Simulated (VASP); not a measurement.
LaAs in VASP 6.6.1, single-point calculation

INCAR

```
ISMEAR = -1
NBANDS = 20
PREC = Accurate
EDIFF = 1E-7
MAGMOM = 2 -2
GGA = PE
NELM = 120
ISPIN = 2
IBRION = -1
LASPH = .TRUE.
LWAVE = .FALSE.
LCHARG = .FALSE.
ISIF = 2
ENCUT = 520
LREAL = .FALSE.
NSW = 0
SIGMA = 0.02
```

KPOINTS

```
KPOINTS created by Atomic Simulation Environment
0
Gamma
6 6 6
0 0 0
```

POSCAR

```
La As
 1.0000000000000000
     0.0000000000000000    3.4001315602985689    3.4001315602985689
     3.4001315602985689    0.0000000000000000    3.4001315602985689
     3.4001315602985689    3.4001315602985689    0.0000000000000000
 La  As
   1   1
Cartesian
  0.0000000000000000 -0.0000000000000000 -0.0000000000000000
  1.7000657801492844  1.7000657801492844  1.7000657801492844
```

The recommended PBE PAW datasets give the neutral cell 16 valence electrons.

Command

```
mpirun -np 1 vasp_std
```

Problem. Predict the outcome of this run.

Solution. It converged. Results: pressure 0.1 GPa; magnetic moment of the cell 0.00 μB.

OSZICAR

```
N       E                     dE             d eps       ncg     rms          rms(c)
DAV:   1     0.141813369630E+03    0.14181E+03   -0.51945E+03  1284   0.898E+02
DAV:   2     0.916544674635E+01   -0.13265E+03   -0.11164E+03  1520   0.167E+02
DAV:   3    -0.102118899703E+02   -0.19377E+02   -0.18623E+02  1504   0.851E+01
DAV:   4    -0.114735650056E+02   -0.12617E+01   -0.12518E+01  2212   0.193E+01
DAV:   5    -0.114908042857E+02   -0.17239E-01   -0.17220E-01  1748   0.193E+00    0.704E+00
DAV:   6    -0.117278953715E+02   -0.23709E+00   -0.17167E+00  1640   0.499E+00    0.252E+00
DAV:   7    -0.116994333024E+02    0.28462E-01   -0.41585E-01  1760   0.299E+00    0.145E+00
DAV:   8    -0.117206311298E+02   -0.21198E-01   -0.91707E-02  1860   0.193E+00    0.765E-01
DAV:   9    -0.117285636033E+02   -0.79325E-02   -0.17014E-02  2048   0.121E+00    0.467E-01
DAV:  10    -0.117279902168E+02    0.57339E-03   -0.29355E-03  1964   0.643E-01    0.159E-01
DAV:  11    -0.117283109828E+02   -0.32077E-03   -0.10287E-03  1988   0.286E-01    0.911E-02
DAV:  12    -0.117284703529E+02   -0.15937E-03   -0.24359E-04  1780   0.101E-01    0.502E-02
DAV:  13    -0.117285241831E+02   -0.53830E-04   -0.11412E-04  1808   0.918E-02    0.244E-02
DAV:  14    -0.117285368266E+02   -0.12643E-04   -0.49203E-05  1760   0.552E-02    0.737E-03
DAV:  15    -0.117285384751E+02   -0.16485E-05   -0.40814E-06  1876   0.151E-02    0.411E-03
DAV:  16    -0.117285398516E+02   -0.13765E-05   -0.22715E-06  1792   0.910E-03    0.218E-03
DAV:  17    -0.117285400119E+02   -0.16036E-06   -0.40800E-07  1616   0.412E-03    0.110E-03
DAV:  18    -0.117285400055E+02    0.64022E-08   -0.38630E-08  1168   0.214E-03
   1 F= -.11728540E+02 E0= -.11728540E+02  d E =-.156438E-11  mag=    -0.0000
```

On sound settings PBE gives a gap of 1.46 eV on its mesh and a pressure of 0.1 GPa for the intended cell.

The VASP run behind this (2 atoms in its input) took 90 s (wall time) on one MPI rank of Intel Xeon Platinum 8488C. The host was shared, so the time is rough.
